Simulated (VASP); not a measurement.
Level of theory: SCAN meta-GGA, VASP's PBE PAW potentials (set 64) (plane waves; VASP).

VASP ran on this input.

**INCAR**
```
IBRION = 2
ISIF = 4   ! ions and shape, fixed volume
NELM = 100
LREAL = .False.   ! projection in real space or not
NSW = 30
METAGGA = SCAN
LCHARG = .False.
ENCUT = 520
SYSTEM = C
LMIXTAU = .True.
PREC = Accurate
LWAVE = .False.
LASPH = .True.
ISMEAR = 0
EDIFF = 1E-7
SIGMA = 0.05
ALGO = Normal   ! blocked Davidson
EDIFFG = -0.01
```

POSCAR:
```
C
1
    1.2386398795    -2.1453867096     0.0000000000
    1.2386398795     2.1453867096     0.0000000000
    0.0000000000     0.0000000000     6.9682068236
C
4
Direct
  0.0000000000   0.0000000000   0.2500000000
  0.0000000000   0.0000000000   0.7500000000
  0.3333330000   0.6666670000   0.2500000000
  0.6666670000   0.3333330000   0.7500000000
```

**KPOINTS**
```
Automatic mesh
0
G
 10 10 4
0 0 0
```

POTCAR, in this order: C (PBE.64 set). Program: vasp_std.

The run wrote:

**OUTCAR**
```
 ion  position               nearest neighbor table
   1  0.000  0.000  0.250-   3 1.43   3 1.43   3 1.43
   2  0.000  0.000  0.750-   4 1.43   4 1.43   4 1.43
   3  0.333  0.667  0.250-   1 1.43   1 1.43   1 1.43
   4  0.667  0.333  0.750-   2 1.43   2 1.43   2 1.43
  LATTYP: Found a hexagonal cell.
 ALAT       =     2.4772793312
 C/A-ratio  =     2.8128466321
 Subroutine PRICEL returns:
 Original cell was already a primitive cell.
 Subroutine GETGRP returns: Found 24 space group operations
The static configuration has the point symmetry D_3d.
 The point group associated with its full space group is D_6h.
The dynamic configuration has the point symmetry D_3d.
 Subroutine INISYM returns: Found 24 space group operations
 Subroutine IBZKPT returns following result:
 Found     42 irreducible k-points:

 Following reciprocal coordinates:
            Coordinates               Weight
  0.000000  0.000000  0.000000      1.000000
  0.100000  0.000000  0.000000      6.000000
  0.200000  0.000000  0.000000      6.000000
  0.300000 -0.000000  0.000000      6.000000
  0.400000 -0.000000  0.000000      6.000000
...
```

OSZICAR:
```
       N       E                     dE             d eps       ncg     rms          rms(c)
DAV:   1     0.429598186894E+02    0.42960E+02   -0.84233E+03  1008   0.125E+03
DAV:   2    -0.423694807332E+02   -0.85329E+02   -0.78742E+02  1480   0.232E+02
DAV:   3    -0.462169616168E+02   -0.38475E+01   -0.38137E+01  1288   0.495E+01
DAV:   4    -0.462645731061E+02   -0.47611E-01   -0.47554E-01  1252   0.625E+00
DAV:   5    -0.462654736370E+02   -0.90053E-03   -0.90026E-03  1232   0.867E-01    0.827E+00
DAV:   6    -0.420609947637E+02    0.42045E+01   -0.21396E+00  1172   0.116E+01    0.583E+00
DAV:   7    -0.384312041076E+02    0.36298E+01   -0.55158E-01  1144   0.896E+00    0.119E+00
DAV:   8    -0.404565883972E+02   -0.20254E+01   -0.13903E+00  1116   0.115E+01    0.119E+00
DAV:   9    -0.406356567538E+02   -0.17907E+00   -0.19114E-01  1096   0.656E+00    0.583E-01
DAV:  10    -0.403080966845E+02    0.32756E+00   -0.69801E-02  1064   0.291E+00    0.449E-01
DAV:  11    -0.401650716374E+02    0.14303E+00   -0.15420E-01  1008   0.552E+00    0.109E-01
DAV:  12    -0.403567293919E+02   -0.19166E+00   -0.95762E-02  1008   0.414E+00    0.107E-01
DAV:  13    -0.403575484203E+02   -0.81903E-03   -0.42685E-03  1144   0.102E+00    0.799E-02
DAV:  14    -0.403498497347E+02    0.76987E-02   -0.22710E-03  1052   0.710E-01    0.312E-02
DAV:  15    -0.403605639212E+02   -0.10714E-01   -0.79452E-03  1012   0.141E+00    0.126E-02
DAV:  16    -0.403607073809E+02   -0.14346E-03   -0.12014E-04  1248   0.157E-01    0.616E-03
DAV:  17    -0.403607487124E+02   -0.41331E-04   -0.65368E-05  1112   0.125E-01    0.481E-03
DAV:  18    -0.403607921228E+02   -0.43410E-04   -0.26455E-05  1116   0.781E-02    0.271E-03
DAV:  19    -0.403608303438E+02   -0.38221E-04   -0.20792E-05  1136   0.707E-02    0.164E-03
DAV:  20    -0.403608458379E+02   -0.15494E-04   -0.19503E-06  1308   0.182E-02    0.934E-04
DAV:  21    -0.403608506503E+02   -0.48124E-05   -0.98626E-07  1156   0.165E-02    0.858E-04
DAV:  22    -0.403608549748E+02   -0.43245E-05   -0.63218E-07  1164   0.109E-02    0.689E-04
DAV:  23    -0.403608536170E+02    0.13578E-05   -0.15462E-07   968   0.608E-03    0.535E-04
DAV:  24    -0.403608531381E+02    0.47896E-06   -0.21535E-08   776   0.207E-03    0.298E-04
DAV:  25    -0.403608530749E+02    0.63134E-07   -0.15617E-08   732   0.174E-03
   1 F= -.40360853E+02 E0= -.40360853E+02  d E =-.403609E+02
       N       E                     dE             d eps       ncg     rms          rms(c)
DAV:   1    -0.404726756305E+02   -0.11182E+00   -0.39377E+00  1008   0.171E+01    0.116E+00
DAV:   2    -0.403812326074E+02    0.91443E-01   -0.11611E-01  1052   0.395E+00    0.694E-01
DAV:   3    -0.403759986216E+02    0.52340E-02   -0.16075E-01  1116   0.451E+00    0.165E-01
DAV:   4    -0.403823996541E+02   -0.64010E-02   -0.29706E-02  1048   0.266E+00    0.124E-01
DAV:   5    -0.403834889324E+02   -0.10893E-02   -0.14068E-02  1024   0.163E+00    0.363E-02
DAV:   6    -0.403855258148E+02   -0.20369E-02   -0.52089E-03  1024   0.107E+00    0.157E-02
DAV:   7    -0.403862281052E+02   -0.70229E-03   -0.64303E-04  1152   0.429E-01    0.982E-03
DAV:   8    -0.403857707632E+02    0.45734E-03   -0.67651E-04  1032   0.452E-01    0.313E-03
DAV:   9    -0.403860705680E+02   -0.29980E-03   -0.10203E-04  1072   0.180E-01    0.143E-03
DAV:  10    -0.403860287404E+02    0.41828E-04   -0.16160E-05  1164   0.634E-02    0.839E-04
DAV:  11    -0.403860367013E+02   -0.79609E-05   -0.25805E-06  1172   0.236E-02    0.520E-04
DAV:  12    -0.403860408975E+02   -0.41962E-05   -0.98180E-07  1140   0.145E-02    0.149E-04
DAV:  13    -0.403860438447E+02   -0.29472E-05   -0.17267E-07   976   0.689E-03    0.603E-05
DAV:  14    -0.403860437369E+02    0.10778E-06   -0.31380E-09   736   0.745E-04    0.451E-05
DAV:  15    -0.403860440513E+02   -0.31434E-06   -0.23958E-09   652   0.816E-04    0.231E-05
DAV:  16    -0.403860447367E+02   -0.68543E-06   -0.26271E-09   640   0.766E-04    0.887E-06
DAV:  17    -0.403860445618E+02    0.17496E-06   -0.39895E-10   640   0.323E-04    0.834E-06
DAV:  18    -0.403860446737E+02   -0.11200E-06   -0.18459E-10   636   0.204E-04    0.636E-06
DAV:  19    -0.403860446008E+02    0.72907E-07   -0.24606E-11   624   0.748E-05
   2 F= -.40386045E+02 E0= -.40386045E+02  d E =-.251915E-01
       N       E                     dE             d eps       ncg     rms          rms(c)
DAV:   1    -0.403881102850E+02   -0.20656E-02   -0.68794E-02  1008   0.229E+00    0.154E-01
DAV:   2    -0.403867603050E+02    0.13500E-02   -0.20889E-03  1064   0.563E-01    0.913E-02
DAV:   3    -0.403856142487E+02    0.11461E-02   -0.50958E-03  1072   0.995E-01    0.224E-02
DAV:   4    -0.403865700569E+02   -0.95581E-03   -0.12303E-03  1040   0.551E-01    0.185E-02
DAV:   5    -0.403864328709E+02    0.13719E-03   -0.32927E-04  1056   0.257E-01    0.559E-03
DAV:   6    -0.403867093923E+02   -0.27652E-03   -0.18491E-04  1084   0.179E-01    0.161E-03
DAV:   7    -0.403866394127E+02    0.69980E-04   -0.27563E-05  1032   0.835E-02    0.131E-03
DAV:   8    -0.403866484784E+02   -0.90657E-05   -0.32346E-06  1172   0.274E-02    0.499E-04
DAV:   9    -0.403866501433E+02   -0.16649E-05   -0.62080E-07  1152   0.132E-02    0.181E-04
DAV:  10    -0.403866527765E+02   -0.26331E-05   -0.18765E-07  1128   0.717E-03    0.149E-04
DAV:  11    -0.403866520648E+02    0.71168E-06   -0.61770E-08   744   0.401E-03    0.440E-05
DAV:  12    -0.403866523386E+02   -0.27386E-06   -0.13875E-08   740   0.167E-03    0.267E-05
DAV:  13    -0.403866524832E+02   -0.14460E-06   -0.48053E-10   620   0.324E-04    0.102E-05
DAV:  14    -0.403866523111E+02    0.17214E-06   -0.35424E-10   608   0.310E-04    0.415E-06
DAV:  15    -0.403866523344E+02   -0.23336E-07   -0.43405E-11   572   0.103E-04
   3 F= -.40386652E+02 E0= -.40386652E+02  d E =-.257993E-01
```

OUTCAR:
```
------------------------ aborting loop because EDIFF is reached ----------------------------------------
  FORCE on cell =-STRESS in cart. coord.  units (eV):
  Direction    XX          YY          ZZ          XY          YZ          ZX
  --------------------------------------------------------------------------------------
  Total       -0.1009315     -0.1009315     -0.0955613      0.0000000      0.0000000      0.0000000
  in kB       -4.3665227     -4.3665208     -4.1341935      0.0000000      0.0000000      0.0000000
  external PRESSURE =      -4.2890790 kB  Pullay stress =       0.0000000 kB
  volume of cell :       37.03
      direct lattice vectors                 reciprocal lattice vectors
     1.226985053 -2.125199991 -0.000000000     0.407502927 -0.235271975  0.000000000
     1.226985053  2.125199991  0.000000000     0.407502927  0.235271975 -0.000000000
     0.000000000  0.000000000  7.101213980     0.000000000 -0.000000000  0.140820992
 POSITION                                       TOTAL-FORCE (eV/Angst)
 -----------------------------------------------------------------------------------
      0.00000      0.00000      1.77530        -0.000000     -0.000000     -0.000000
      0.00000      0.00000      5.32591         0.000000      0.000000      0.000000
      1.22699      0.70840      1.77530        -0.000000     -0.000000     -0.000000
      1.22699     -0.70840      5.32591        -0.000000      0.000000      0.000000
 -----------------------------------------------------------------------------------
    total drift:                               -0.000000     -0.000000      0.000000
  FREE ENERGIE OF THE ION-ELECTRON SYSTEM (eV)
  ---------------------------------------------------
  free  energy   TOTEN  =       -40.3866523344 eV

  energy  without entropy=      -40.3866523344  energy(sigma->0) =      -40.38665233

 reached required accuracy - stopping structural energy minimisation
```
(Selected blocks of OUTCAR.)

File CONTCAR:
```
C
   1.00000000000000
     1.2269850529862816   -2.1251999906025052   -0.0000000000000000
     1.2269850529862816    2.1251999906025052    0.0000000000000000
     0.0000000000000000    0.0000000000000000    7.1012139799571310
  C
     4
Direct
     0.0000000000000000    0.0000000000000000    0.2500000000000000
     0.0000000000000000    0.0000000000000000    0.7500000000000000
     0.3333330000000032    0.6666669999999968    0.2500000000000000
     0.6666669999999968    0.3333330000000032    0.7500000000000000
```

File OUTCAR:
```
 val. band max:        3.5568753282   @ k =   0.3000   0.3000   0.0000

 cond. band min:       5.1114886005   @ k =   0.3000   0.3000   0.0000


 Fermi energy:         3.8045254623

 k-point     1 :       0.0000    0.0000    0.0000
  band No.  band energies     occupation
      1     -16.6297      2.00000
      2     -16.4407      2.00000
      3      -4.5859      2.00000
      4      -3.0692      2.00000
      5       0.8777      2.00000
      6       0.8777      2.00000
      7       0.8880      2.00000
      8       0.8881      2.00000
      9       7.9923      0.00000
     10      13.1813      0.00000
     11      13.1814      0.00000
     12      13.2150      0.00000

 k-point     2 :       0.1000    0.0000    0.0000
  band No.  band energies     occupation
      1     -16.3785      2.00000
      2     -16.1923      2.00000
      3      -4.2809      2.00000
      4      -2.7779      2.00000
      5      -0.0893      2.00000
      6      -0.0666      2.00000
      7       0.3855      2.00000
      8       0.4032      2.00000
      9       8.2993      0.00000
     10      13.2231      0.00000
     11      13.2928      0.00000
     12      13.9506      0.00000

 k-point     3 :       0.2000    0.0000    0.0000
  band No.  band energies     occupation
      1     -15.6289      2.00000
      2     -15.4512      2.00000
      3      -3.3756      2.00000
      4      -2.3938      2.00000
      5      -2.3473      2.00000
      6      -1.9181      2.00000
      7      -0.6724      2.00000
      8      -0.6471      2.00000
      9       9.2211      0.00000
     10      12.9848      0.00000
     11      13.1435      0.00000
     12      13.3770      0.00000

 k-point     4 :       0.3000   -0.0000    0.0000
  band No.  band energies     occupation
      1     -14.3955      2.00000
      2     -14.2315      2.00000
      3      -5.1652      2.00000
      4      -5.0919      2.00000
      5      -1.9094      2.00000
      6      -1.7057      2.00000
...
```

The compound is C in the graphite structure. Graphite is a semimetal whose bands meet near K (1/3, 1/3), which the 10×10×4 mesh misses, so the gap between the printed band edges is an artefact of the mesh. This cell is one point of a volume scan, at 1.03 of the reference volume. Symmetry was kept, so distortions that lower it aren't found.
